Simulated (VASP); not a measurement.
These are PW91 GGA, VASP's PBE PAW potentials (set 64) (plane waves; VASP) values and carry that method's errors.

VASP ran on this input.

**INCAR**
```
ALGO = Normal
EDIFF = 1E-7
ENCUT = 520
GGA = 91
ISIF = 2
ISMEAR = 0
LASPH = .TRUE.
LCHARG = .FALSE.
LMAXMIX = 4
LREAL = .FALSE.
LWAVE = .FALSE.
NELM = 100
PREC = Accurate
SIGMA = 0.05
SYSTEM = NaI
```

### KPOINTS
```
Automatic mesh
0
Gamma
7 7 7
0 0 0
```

### POSCAR
```
NaI
1
    0.0000000000     3.2960864742     3.2960864742
    3.2960864742     0.0000000000     3.2960864742
    3.2960864742     3.2960864742     0.0000000000
Na I
1 1
Direct
  0.0000000000   0.0000000000   0.0000000000
  0.5000000000   0.5000000000   0.5000000000
```

POTCAR, in this order: Na_pv I (PBE.64 set). Program: vasp_std.

The resulting files:

File OUTCAR:
```
 ion  position               nearest neighbor table
   1  0.000  0.000  0.000-
   2  0.500  0.500  0.500-
  LATTYP: Found a face centered cubic cell.
 ALAT       =     6.5921729484
 Subroutine PRICEL returns:
 Original cell was already a primitive cell.
 Subroutine GETGRP returns: Found 48 space group operations
The static configuration has the point symmetry O_h .
The dynamic configuration has the point symmetry O_h .
 Subroutine INISYM returns: Found 48 space group operations
 Subroutine IBZKPT returns following result:
 Found     20 irreducible k-points:

 Following reciprocal coordinates:
            Coordinates               Weight
  0.000000  0.000000  0.000000      1.000000
  0.142857  0.000000  0.000000      8.000000
  0.285714  0.000000  0.000000      8.000000
  0.428571  0.000000  0.000000      8.000000
  0.142857  0.142857  0.000000      6.000000
  0.285714  0.142857  0.000000     24.000000
  0.428571  0.142857  0.000000     24.000000
 -0.428571  0.142857  0.000000     24.000000
 -0.285714  0.142857  0.000000     24.000000
 -0.142857  0.142857  0.000000     12.000000
  0.285714  0.285714  0.000000      6.000000
  0.428571  0.285714  0.000000     24.000000
 -0.428571  0.285714  0.000000     24.000000
 -0.285714  0.285714  0.000000     12.000000
  0.428571  0.428571  0.000000      6.000000
 -0.428571  0.428571  0.000000     12.000000
  0.428571  0.285714  0.142857     24.000000
 -0.428571  0.285714  0.142857     48.000000
 -0.428571  0.428571  0.142857     24.000000
 -0.285714  0.428571  0.142857     24.000000
   k-points           NKPTS =     20   k-points in BZ     NKDIM =     20   number of bands    NBANDS=     11
   number of dos      NEDOS =    301   number of ions     NIONS =      2
   total plane-waves  NPLWV =  46656
   dimension x,y,z NGX =    36 NGY =   36 NGZ =   36
   dimension x,y,z NGXF=    72 NGYF=   72 NGZF=   72
   ions per type =               1   1
   PREC   = accura    normal or accurate (medium, high low for compatibility)
   ISTART =      0    job   : 0-new  1-cont  2-samecut
   ICHARG =      2    charge: 1-file 2-atom 10-const
   ISPIN  =      1    spin polarized calculation?
   LNONCOLLINEAR =      F non collinear calculations
   LSORBIT =      F    spin-orbit coupling
   INIWAV =      1    electr: 0-lowe 1-rand  2-diag
   ENCUT  =  520.0 eV  38.22 Ry    6.18 a.u.   8.67  8.67  8.67*2*pi/ulx,y,z
   NELM   =    100;   NELMIN=  2; NELMDL= -5     # of ELM steps
   EDIFF  = 0.1E-06   stopping-criterion for ELM
   LREAL  =      F    real-space projection
   NLSPLINE    = F    spline interpolate recip. space projectors
   LMAXMIX     =    4 max onsite mixed and CHGCAR
   VOSKOWN=      0    Vosko Wilk Nusair interpolation
   EDIFFG = 0.1E-05   stopping-criterion for IOM
   NSW    =      0    number of steps for IOM
   NBLOCK =      1;   KBLOCK =      1    inner block; outer block
   IBRION =     -1    ionic relax: 0-MD 1-quasi-New 2-CG
   NFREE  =      0    steps in history (QN), initial steepest desc. (CG)
   ISIF   =      2    stress and relaxation
   ISYM   =      2    0-nonsym 1-usesym 2-fastsym
   TEIN   =    0.0    initial temperature
   TEBEG  =    0.0;   TEEND  =   0.0 temperature during run
   SMASS  =  -3.00    Nose mass-parameter (am)
   PSTRESS=    0.0 pullay stress
   NELECT =      14.0000    total number of electrons
   EFERMI =   0.00;   METHOD = LEGACY
   ISMEAR =     0;   SIGMA  =   0.05  broadening in eV -4-tet -1-fermi 0-gaus
   IALGO  =     38    algorithm
   LDIAG  =      T    sub-space diagonalisation (order eigenvalues)
   IMIX   =      4    mixing-type and parameters
     AMIX     =   0.40;   BMIX     =  1.00
     AMIX_MAG =   1.60;   BMIX_MAG =  1.00
...
```

### OSZICAR
```
       N       E                     dE             d eps       ncg     rms          rms(c)
DAV:   1     0.773181818931E+02    0.77318E+02   -0.68069E+03   440   0.112E+03
DAV:   2     0.136458878516E+01   -0.75954E+02   -0.70373E+02   468   0.227E+02
DAV:   3    -0.530490626745E+01   -0.66695E+01   -0.66220E+01   548   0.702E+01
DAV:   4    -0.550273277454E+01   -0.19783E+00   -0.19771E+00   485   0.127E+01
DAV:   5    -0.550859872363E+01   -0.58659E-02   -0.58657E-02   520   0.237E+00    0.174E+00
DAV:   6    -0.544624448168E+01    0.62354E-01   -0.88275E-02   509   0.184E+00    0.116E+00
DAV:   7    -0.543734095595E+01    0.89035E-02   -0.74270E-02   512   0.162E+00    0.565E-01
DAV:   8    -0.543926483998E+01   -0.19239E-02   -0.53086E-03   467   0.688E-01    0.167E-01
DAV:   9    -0.543923795715E+01    0.26883E-04   -0.15573E-04   506   0.129E-01    0.617E-02
DAV:  10    -0.543924915022E+01   -0.11193E-04   -0.50482E-05   500   0.790E-02    0.104E-02
DAV:  11    -0.543924837024E+01    0.77997E-06   -0.50731E-06   473   0.237E-02    0.219E-03
DAV:  12    -0.543924861456E+01   -0.24432E-06   -0.32257E-07   503   0.540E-03    0.115E-03
DAV:  13    -0.543924867938E+01   -0.64818E-07   -0.99586E-09   298   0.908E-04
   1 F= -.54392487E+01 E0= -.54392487E+01  d E =-.110399E-15
```

File OUTCAR:
```
------------------------ aborting loop because EDIFF is reached ----------------------------------------
  FORCE on cell =-STRESS in cart. coord.  units (eV):
  Direction    XX          YY          ZZ          XY          YZ          ZX
  --------------------------------------------------------------------------------------
  Total       -0.1782553     -0.1782553     -0.1782553      0.0000000      0.0000000      0.0000000
  in kB       -3.9877436     -3.9877436     -3.9877436      0.0000000      0.0000000      0.0000000
  external PRESSURE =      -3.9877436 kB  Pullay stress =       0.0000000 kB
  volume of cell :       71.62
      direct lattice vectors                 reciprocal lattice vectors
     0.000000000  3.296086474  3.296086474    -0.151695049  0.151695049  0.151695049
     3.296086474  0.000000000  3.296086474     0.151695049 -0.151695049  0.151695049
     3.296086474  3.296086474  0.000000000     0.151695049  0.151695049 -0.151695049
  FREE ENERGIE OF THE ION-ELECTRON SYSTEM (eV)
  ---------------------------------------------------
  free  energy   TOTEN  =        -5.4392486794 eV

  energy  without entropy=       -5.4392486794  energy(sigma->0) =       -5.43924868
```
(Selected blocks of OUTCAR.)

The compound is NaI in the rock salt structure. This cell is one point of a volume scan, at 1.03 of the reference volume.
